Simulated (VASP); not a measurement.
# Ag2S (Fm-3m) in VASP: density of states with PBE

Aim: the density of states of Ag2S with PBE.

Everything below comes from runs of VASP 6.6.1. Logs are shortened: lines on timing, memory, paths and dates and some standing lists are left out, and cuts for length are marked.

## Step 1: Starting point

The structure is cubic, space group Fm-3m (No. 225). Conventional cell: a = 6.235 Å, b = 6.235 Å, c = 6.235 Å, α = 90.00°, β = 90.00°, γ = 90.00°. S (site symmetry m-3m) has 8 Ag at 2.70 Å as nearest neighbours. Ag (site symmetry -43m) is surrounded by 4 S at 2.70 Å.

The cell was relaxed by an earlier calculation.

## Step 2: Density of states, PBE

Contents of POSCAR:

```
Ag2S
1.0
    0.0000000000      3.1177041949      3.1177041949
    3.1177041949      0.0000000000      3.1177041949
    3.1177041949      3.1177041949      0.0000000000
S Ag
1 2
Direct
    0.0000000000      0.0000000000      0.0000000000
    0.2500000000      0.2500000000      0.2500000000
    0.7500000000      0.7500000000      0.7500000000
```

Contents of INCAR.step1:

```
SYSTEM = Ag2S
ALGO     = Fast           ! electronic algorithm
EDIFF    = 1E-7           ! SCF threshold, eV
ENCUT    = 520            ! plane-wave cutoff, eV
GGA      = PE             ! functional
ISIF     = 2              ! what is computed and relaxed
ISMEAR   = -1             ! smearing method
LASPH    = .True.         ! aspherical terms in the spheres
LCHARG   = .True.         ! write CHGCAR
LMAXMIX  = 4              ! l up to which the mixer works
LREAL    = .False.        ! projectors in reciprocal space
LWAVE    = .False.        ! write WAVECAR
NBANDS   = 21             ! bands
NELM     = 100            ! most SCF steps
PREC     = Accurate       ! precision mode
SIGMA    = 0.05           ! smearing width, eV
```

Contents of KPOINTS.step1:

```
k-points
0
Gamma
  11 11 11
  0 0 0
```

Contents of INCAR.step2:

```
SYSTEM = Ag2S
ALGO     = Fast           ! electronic algorithm
EDIFF    = 1E-7           ! SCF threshold, eV
ENCUT    = 520            ! plane-wave cutoff, eV
GGA      = PE             ! functional
ICHARG   = 11             ! starting density
ISIF     = 2              ! what is computed and relaxed
ISMEAR   = -5             ! smearing method
LASPH    = .True.         ! aspherical terms in the spheres
LCHARG   = .False.        ! write CHGCAR
LMAXMIX  = 4              ! l up to which the mixer works
LORBIT   = 11             ! projections on sites
LREAL    = .False.        ! projectors in reciprocal space
LWAVE    = .False.        ! write WAVECAR
NBANDS   = 21             ! bands
NEDOS    = 2001           ! points of the DOS
NELM     = 100            ! most SCF steps
PREC     = Accurate       ! precision mode
SIGMA    = 0.05           ! smearing width, eV
```

Contents of KPOINTS.step2:

```
k-points
0
Gamma
  17 17 17
  0 0 0
```

Potentials or basis: VASP PAW PBE potentials, release 64 (S, Ag).

Command:

```console
> cat potpaw_PBE.64/S/POTCAR potpaw_PBE.64/Ag/POTCAR > POTCAR
> cp INCAR.step1 INCAR
> cp KPOINTS.step1 KPOINTS
> mpirun -np 1 vasp_std > vasp.out
> cp INCAR.step2 INCAR
> cp KPOINTS.step2 KPOINTS
> mpirun -np 1 vasp_std > vasp.out
```

OUTCAR:

```text
SYSTEM = Ag2S
   EDIFF = 1E-7
   ENCUT = 520
   GGA = PE
   ICHARG = 11
   ISIF = 2
   ISMEAR = -5
   LASPH = .True.
   LORBIT = 11
   LREAL = .False.
   NELM = 100
   PREC = Accurate

 ion  position               nearest neighbor table
   1  0.000  0.000  0.000-   3 2.70   3 2.70   3 2.70   2 2.70   3 2.70   2 2.70   2 2.70   2 2.70

   2  0.250  0.250  0.250-   1 2.70   1 2.70   1 2.70   1 2.70   3 3.12   3 3.12   3 3.12   3 3.12
                             3 3.12   3 3.12
   3  0.750  0.750  0.750-   1 2.70   1 2.70   1 2.70   1 2.70   2 3.12   2 3.12   2 3.12   2 3.12
                             2 3.12   2 3.12

  LATTYP: Found a face centered cubic cell.
 ALAT       =     6.2354083898

  Lattice vectors:

 A1 = (   0.0000000000,   3.1177041949,   3.1177041949)
 A2 = (   3.1177041949,   0.0000000000,   3.1177041949)
 A3 = (   3.1177041949,   3.1177041949,   0.0000000000)

Analysis of symmetry for initial positions (statically):
=====================================================================
 Subroutine PRICEL returns:
 Original cell was already a primitive cell.

 Routine SETGRP: Setting up the symmetry group for a
 face centered cubic supercell.

 Subroutine GETGRP returns: Found 48 space group operations
 (whereof 48 operations were pure point group operations)
 out of a pool of 48 trial point group operations.

The static configuration has the point symmetry O_h .

Analysis of symmetry for dynamics (positions and initial velocities):
=====================================================================
 Subroutine PRICEL returns:
 Original cell was already a primitive cell.

 Routine SETGRP: Setting up the symmetry group for a
 face centered cubic supercell.

 Subroutine GETGRP returns: Found 48 space group operations
 (whereof 48 operations were pure point group operations)
 out of a pool of 48 trial point group operations.

The dynamic configuration has the point symmetry O_h .

 Subroutine INISYM returns: Found 48 space group operations
 (whereof 48 operations are pure point group operations),
 and found     1 'primitive' translations

----------------------------------------------------------------------------------------

                                     Primitive cell

  volume of cell :      60.6087

  direct lattice vectors                    reciprocal lattice vectors
     0.000000000  3.117704195  3.117704195    -0.160374419  0.160374419  0.160374419
     3.117704195  0.000000000  3.117704195     0.160374419 -0.160374419  0.160374419
     3.117704195  3.117704195  0.000000000     0.160374419  0.160374419 -0.160374419

  length of vectors
     4.409099556  4.409099556  4.409099556     0.277776643  0.277776643  0.277776643

  position of ions in fractional coordinates (direct lattice)
     0.000000000  0.000000000  0.000000000
     0.250000000  0.250000000  0.250000000
     0.750000000  0.750000000  0.750000000

  ion indices of the primitive-cell ions
   primitive index   ion index
                 1           1
                 2           2
                 3           3

----------------------------------------------------------------------------------------

 KPOINTS: k-points

Automatic generation of k-mesh.
 Grid dimensions read from file:
 generate k-points for:   17   17   17

 Generating k-lattice:

  Cartesian coordinates                     Fractional coordinates (reciprocal lattice)
    -0.009433789  0.009433789  0.009433789     0.058823529  0.000000000  0.000000000
     0.009433789 -0.009433789  0.009433789     0.000000000  0.058823529  0.000000000
     0.009433789  0.009433789 -0.009433789     0.000000000  0.000000000  0.058823529

  Length of vectors
     0.016339803  0.016339803  0.016339803

  Shift w.r.t. Gamma in fractional coordinates (k-lattice)
     0.000000000  0.000000000  0.000000000

 TETIRR: Found    693 inequivalent tetrahedra from    29478

 Subroutine IBZKPT returns following result:
 ===========================================

 Found    165 irreducible k-points:

 Following reciprocal coordinates:
            Coordinates               Weight
  0.000000  0.000000  0.000000      1.000000
  0.058824  0.000000  0.000000      8.000000
  0.117647  0.000000  0.000000      8.000000
  0.176471  0.000000  0.000000      8.000000
  0.235294  0.000000  0.000000      8.000000
  0.294118  0.000000  0.000000      8.000000
[... 16 lines left out ...]
 -0.176471  0.058824  0.000000     24.000000
 -0.117647  0.058824  0.000000     24.000000
 [... further k-points ...]
   k-points           NKPTS =    165   k-points in BZ     NKDIM =    165   number of bands    NBANDS=     21
   number of dos      NEDOS =   2001   number of ions     NIONS =      3
   total plane-waves  NPLWV =  46656
   dimension x,y,z NGX =    36 NGY =   36 NGZ =   36
   dimension x,y,z NGXF=    72 NGYF=   72 NGZF=   72
   ions per type =               1   2
   NGX,Y,Z   is equivalent  to a cutoff of  13.57, 13.57, 13.57 a.u.
   NGXF,Y,Z  is equivalent  to a cutoff of  27.15, 27.15, 27.15 a.u.
 SYSTEM =  Ag2S
   PREC   = accura    normal or accurate (medium, high low for compatibility)
   ISTART =      0    job   : 0-new  1-cont  2-samecut
   ICHARG =     11    charge: 1-file 2-atom 10-const
   ISPIN  =      1    spin polarized calculation?
   LNONCOLLINEAR =      F non collinear calculations
   LSORBIT =      F    spin-orbit coupling
   LASPH  =      T    aspherical Exc in radial PAW
   ENCUT  =  520.0 eV  38.22 Ry    6.18 a.u.   8.20  8.20  8.20*2*pi/ulx,y,z
   NELM   =    100;   NELMIN=  2; NELMDL=  0     # of ELM steps
   EDIFF  = 0.1E-06   stopping-criterion for ELM
   LREAL  =      F    real-space projection
   EDIFFG = 0.1E-05   stopping-criterion for IOM
   NSW    =      0    number of steps for IOM
   IBRION =     -1    ionic relax: 0-MD 1-quasi-New 2-CG
   NFREE  =      0    steps in history (QN), initial steepest desc. (CG)
   ISIF   =      2    stress and relaxation
   ISYM   =      2    0-nonsym 1-usesym 2-fastsym
   POTIM  = 0.5000    time-step for ionic-motion
   TEBEG  =    0.0;   TEEND  =   0.0 temperature during run
   PSTRESS=    0.0 pullay stress
   NELECT =      28.0000    total number of electrons
   NUPDOWN=      -1.0000    fix difference up-down
   EMIN   =  10.00;   EMAX   =-10.00  energy-range for DOS
   EFERMI =   0.00;   METHOD = LEGACY
   ISMEAR =    -5;   SIGMA  =   0.05  broadening in eV -4-tet -1-fermi 0-gaus
   EFERMI_NEDOS =   21; number of points for ismear=-14 and -15
   IALGO  =     68    algorithm
   IMIX   =      4    mixing-type and parameters
     AMIX     =   0.40;   BMIX     =  1.00
     AMIX_MAG =   1.60;   BMIX_MAG =  1.00
  volume/ion in A,a.u.               =      20.20       136.34
  Fermi-wavevector in a.u.,A,eV,Ry     =   1.265560  2.391561 21.791650  1.601641
  Thomas-Fermi vector in A             =   2.398806
   LORBIT       =     11    0 simple, 1 ext, 2 COOP (PROOUT), +10 PAW based schemes
   GGA     = PE    functional components
   LHFCALC =     F    Hartree Fock is set to
   AEXX    =    0.0000 exact exchange contribution
   IVDW    =     0    specifies the selected vdW correction
   LEPSILON=     F    determine dielectric tensor
   LRPA    =     F    only Hartree local field effects (RPA)
 non-spin polarized calculation
 RMM-DIIS sequential band-by-band and
 Fermi weights with tetrahedron method with Bloechl corrections
  energy-cutoff  :      520.00
  volume of cell :       60.61
 maximum number of plane-waves:      1648
 NGX is ok and might be reduce to    36

 number of electron      27.9999999 magnetization

 Free energy of the ion-electron system (eV)
  ---------------------------------------------------
  ext. energy  EPLUGINS =         0.00000000
  ---------------------------------------------------
  free energy    TOTEN  =        -9.51768384 eV

  energy without entropy =       -9.51768384  energy(sigma->0) =       -9.51768384

 E-fermi :   5.7318     XC(G=0): -10.5326

 val. band max:        5.7317771630   @ k =   0.0000   0.0000   0.0000
 cond. band min:       5.7317771634   @ k =   0.0000   0.0000   0.0000
 fundamental gap:      0.0000000005
 Fermi energy:         5.7318106887

 k-point     1 :       0.0000    0.0000    0.0000
  band No.  band energies     occupation
      1      -7.4798      2.00000
      2       0.1746      2.00000
      3       0.1746      2.00000
      4       0.1746      2.00000
      5       1.1013      2.00000
      6       1.1013      2.00000
[... 13 lines left out ...]
     20      16.2527      0.00000
     21      16.2549      0.00000

 k-point     2 :       0.0588    0.0000    0.0000
  band No.  band energies     occupation
      1      -7.4679      2.00000
      2       0.1694      2.00000
      3       0.1868      2.00000
      4       0.1868      2.00000
      5       1.1161      2.00000
      6       1.1161      2.00000
[... 13 lines left out ...]
     20      15.6582      0.00000
     21      15.6582      0.00000

 k-point     3 :       0.1176    0.0000    0.0000
  band No.  band energies     occupation
      1      -7.4338      2.00000
      2       0.1584      2.00000
      3       0.2227      2.00000
      4       0.2227      2.00000
      5       1.1602      2.00000
      6       1.1602      2.00000
[... 13 lines left out ...]
     20      15.1649      0.00000
     21      15.1649      0.00000
[... 457 lines left out ...]
 k-point    23 :      -0.1765    0.0588    0.0000
  band No.  band energies     occupation
      1      -7.3522      2.00000
      2       0.1344      2.00000
      3       0.2862      2.00000
      4       0.3623      2.00000
      5       1.2402      2.00000
      6       1.3075      2.00000
[... 13 lines left out ...]
     20      14.7896      0.00000
     21      15.2743      0.00000

 k-point    24 :      -0.1176    0.0588    0.0000
  band No.  band energies     occupation
      1      -7.4085      2.00000
      2       0.1357      2.00000
      3       0.2301      2.00000
      4       0.2887      2.00000
      5       1.1699      2.00000
      6       1.2167      2.00000
[... 13 lines left out ...]
     20      14.9743      0.00000
     21      15.2441      0.00000

 [... further k-points ...]

------------------------ aborting loop because EDIFF is reached ----------------------------------------

  FORCE on cell =-STRESS in cart. coord.  units (eV):
  Direction    XX          YY          ZZ          XY          YZ          ZX
  --------------------------------------------------------------------------------------
  -------------------------------------------------------------------------------------
  Total       -0.0426299     -0.0426299     -0.0426299     -0.0000000     -0.0000000      0.0000000
  in kB       -1.1269137     -1.1269137     -1.1269137     -0.0000000     -0.0000000      0.0000000
  external PRESSURE =      -1.1269137 kB  Pullay stress =       0.0000000 kB

 VOLUME and BASIS-vectors are now :
 -----------------------------------------------------------------------------
  energy-cutoff  :      520.00
  volume of cell :       60.61
      direct lattice vectors                 reciprocal lattice vectors
     0.000000000  3.117704195  3.117704195    -0.160374419  0.160374419  0.160374419
     3.117704195  0.000000000  3.117704195     0.160374419 -0.160374419  0.160374419
     3.117704195  3.117704195  0.000000000     0.160374419  0.160374419 -0.160374419

 POSITION                                       TOTAL-FORCE (eV/Angst)
 -----------------------------------------------------------------------------------
      0.00000      0.00000      0.00000        -0.000000      0.000000      0.000000
      1.55885      1.55885      1.55885         0.000000      0.000000     -0.000000
      4.67656      4.67656      4.67656         0.000000     -0.000000      0.000000
 -----------------------------------------------------------------------------------
    total drift:                                0.000000      0.000000      0.000000

  FREE ENERGIE OF THE ION-ELECTRON SYSTEM (eV)
  ---------------------------------------------------
  free  energy   TOTEN  =        -9.5176838418 eV

  energy  without entropy=       -9.5176838418  energy(sigma->0) =       -9.51768384

 total charge

# of ion       s       p       d       tot
------------------------------------------
    1        1.339   2.280   0.000   3.619
    2        0.295   0.220   9.272   9.787
    3        0.295   0.220   9.272   9.787
--------------------------------------------------
tot          1.929   2.720  18.543  23.192
```

Run time: 81 s. Hardware: 1 thread of Intel Xeon 6975P-C (Granite Rapids), shared host; peak memory 0.32 GiB.

Results:

* Valence electrons inside the program's atomic spheres: S 3.62; Ag 9.79

States per cell in windows of 0.5 eV (zero at the Fermi level; states under -8 eV left out):
| from (eV) | total | Ag2_d | Ag3_d | S1_p | Ag2_s | Ag3_s | Ag2_p |
| --- | --- | --- | --- | --- | --- | --- | --- |
| -8.0 | 0.00 | 0.00 | 0.00 | 0.00 | 0.00 | 0.00 | 0.00 |
| -7.5 | 0.00 | 0.00 | 0.00 | 0.00 | 0.00 | 0.00 | 0.00 |
| -7.0 | 0.00 | 0.00 | 0.00 | 0.00 | 0.00 | 0.00 | 0.00 |
| -6.5 | 0.00 | 0.00 | 0.00 | 0.00 | 0.00 | 0.00 | 0.00 |
| -6.0 | 1.24 | 0.21 | 0.21 | 0.22 | 0.07 | 0.07 | 0.01 |
| -5.5 | 3.05 | 0.65 | 0.65 | 0.57 | 0.08 | 0.08 | 0.04 |
| -5.0 | 1.92 | 0.53 | 0.53 | 0.32 | 0.01 | 0.01 | 0.02 |
| -4.5 | 3.12 | 1.36 | 1.36 | 0.02 | 0.00 | 0.00 | 0.01 |
| -4.0 | 4.03 | 1.75 | 1.75 | 0.05 | 0.01 | 0.01 | 0.02 |
| -3.5 | 6.06 | 2.77 | 2.77 | 0.05 | 0.01 | 0.01 | 0.02 |
| -3.0 | 1.74 | 0.73 | 0.73 | 0.06 | 0.01 | 0.01 | 0.02 |
| -2.5 | 0.64 | 0.20 | 0.20 | 0.07 | 0.02 | 0.02 | 0.01 |
| -2.0 | 1.60 | 0.46 | 0.46 | 0.24 | 0.04 | 0.04 | 0.02 |
| -1.5 | 1.03 | 0.24 | 0.24 | 0.23 | 0.02 | 0.02 | 0.02 |
| -1.0 | 1.07 | 0.22 | 0.22 | 0.30 | 0.01 | 0.01 | 0.02 |
| -0.5 | 0.47 | 0.09 | 0.09 | 0.16 | 0.00 | 0.00 | 0.01 |
| 0.0 | 0.06 | 0.00 | 0.00 | 0.02 | 0.00 | 0.00 | 0.00 |
| 0.5 | 0.21 | 0.01 | 0.01 | 0.04 | 0.02 | 0.02 | 0.01 |
| 1.0 | 0.31 | 0.01 | 0.01 | 0.05 | 0.04 | 0.04 | 0.01 |
| 1.5 | 0.32 | 0.01 | 0.01 | 0.05 | 0.04 | 0.04 | 0.01 |
| 2.0 | 0.46 | 0.01 | 0.01 | 0.05 | 0.05 | 0.05 | 0.03 |
| 2.5 | 0.46 | 0.02 | 0.02 | 0.03 | 0.04 | 0.04 | 0.03 |
| 3.0 | 0.36 | 0.02 | 0.02 | 0.02 | 0.06 | 0.06 | 0.01 |
| 3.5 | 0.72 | 0.03 | 0.03 | 0.09 | 0.11 | 0.11 | 0.03 |
| 4.0 | 0.61 | 0.03 | 0.03 | 0.12 | 0.07 | 0.07 | 0.02 |
| 4.5 | 1.63 | 0.07 | 0.07 | 0.28 | 0.10 | 0.10 | 0.09 |
| 5.0 | 0.91 | 0.03 | 0.03 | 0.10 | 0.05 | 0.05 | 0.09 |
| 5.5 | 0.54 | 0.02 | 0.02 | 0.04 | 0.01 | 0.01 | 0.07 |
| 6.0 | 0.70 | 0.03 | 0.03 | 0.05 | 0.01 | 0.01 | 0.08 |
| 6.5 | 0.61 | 0.02 | 0.02 | 0.07 | 0.01 | 0.01 | 0.06 |
| 7.0 | 0.44 | 0.02 | 0.02 | 0.05 | 0.01 | 0.01 | 0.05 |
| 7.5 | 0.71 | 0.03 | 0.03 | 0.07 | 0.01 | 0.01 | 0.08 |

Caveat: tetrahedron occupations give inexact forces and stress in metals.
